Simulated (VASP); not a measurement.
Computed with PBEsol GGA, VASP's PBE PAW potentials (set 64) (plane waves; VASP).

VASP input:

INCAR:
```
SYSTEM = EuS
PREC = Accurate; ENCUT = 520; LREAL = .FALSE.
LASPH = .TRUE.
EDIFF = 1E-6; NELM = 100; ALGO = Normal
LMAXMIX = 6
ISMEAR = 0; SIGMA = 0.05
GGA = PS
IBRION = 2; NSW = 60; ISIF = 3
EDIFFG = -0.01
LWAVE = .FALSE.; LCHARG = .FALSE.
```

**KPOINTS**
```
Automatic mesh
0
Gamma
7 7 7
```

### POSCAR
```
EuS
1.0
  0.0000000000   2.9850000000   2.9850000000
  2.9850000000   0.0000000000   2.9850000000
  2.9850000000   2.9850000000   0.0000000000
Eu S
1 1
Direct
  0.0000000000   0.0000000000   0.0000000000
  0.5000000000   0.5000000000   0.5000000000
```

POTCAR, in this order: Eu_2 S (PBE.64 set). Program: vasp_std.

### Question
What will the output report for the number of irreducible k-points (NKPTS), largest plane-wave count, number of space-group operations, FFT grid (NGX, NGY, NGZ)?

### Answer

```
Item                                          Result
--------------------------------------  ------------
number of irreducible k-points (NKPTS)            20
largest plane-wave count                        1459
number of space-group operations                  48
FFT grid (NGX, NGY, NGZ)                32 × 32 × 32
```

The compound is EuS in the rock salt structure. This run relaxes it. Symmetry was kept, so distortions that lower it aren't found. The 4f electrons are frozen in the core of the lanthanide potential, so 4f levels, which can set the real gap, and their magnetism are missing.
